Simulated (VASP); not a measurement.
Si4Cl, 5 atoms in the cell. The typed cell holds 5 atoms: a = 5.329 Å, b = 5.329 Å, c = 5.329 Å, α = 99.22°, β = 99.22°, γ = 132.80°. The cell was generated, and may not be a known phase.

| Quantity | Value |
| --- | --- |
| Program | VASP 6.6.1 |
| Task | single point |
| Functional | PBE |
| Potentials or basis | VASP PAW PBE potentials, release 64 (Si, Cl) |
| Cutoff | 500 eV |
| k mesh | 4 × 4 × 4 |
| Occupations | gaussian, width 0.2 eV |
| Spin | no spin polarisation |
| Dipole correction | no |
| Further INCAR settings | ALGO = Normal; EDIFF = 1e-06; NBANDS = 20 |

Potentials or basis: VASP PAW PBE potentials, release 64 (Si, Cl).

Launch:

```console
$ cat potpaw_PBE.64/Si/POTCAR potpaw_PBE.64/Cl/POTCAR > POTCAR
$ mpirun -np 1 vasp_std > vasp.out
```

Hardware: 1 thread of Intel(R) Xeon(R) Platinum 8259CL CPU @ 2.50GHz (Skylake/Cascade Lake), with other jobs on the host.

Question: How long does it take, and how much memory?

Answer: Run time: 27 s on 1 thread of Intel(R) Xeon(R) Platinum 8259CL CPU @ 2.50GHz (Skylake/Cascade Lake) (shared host), peak memory 0.23 GiB. Counts: scf iterations 14, k points 13.
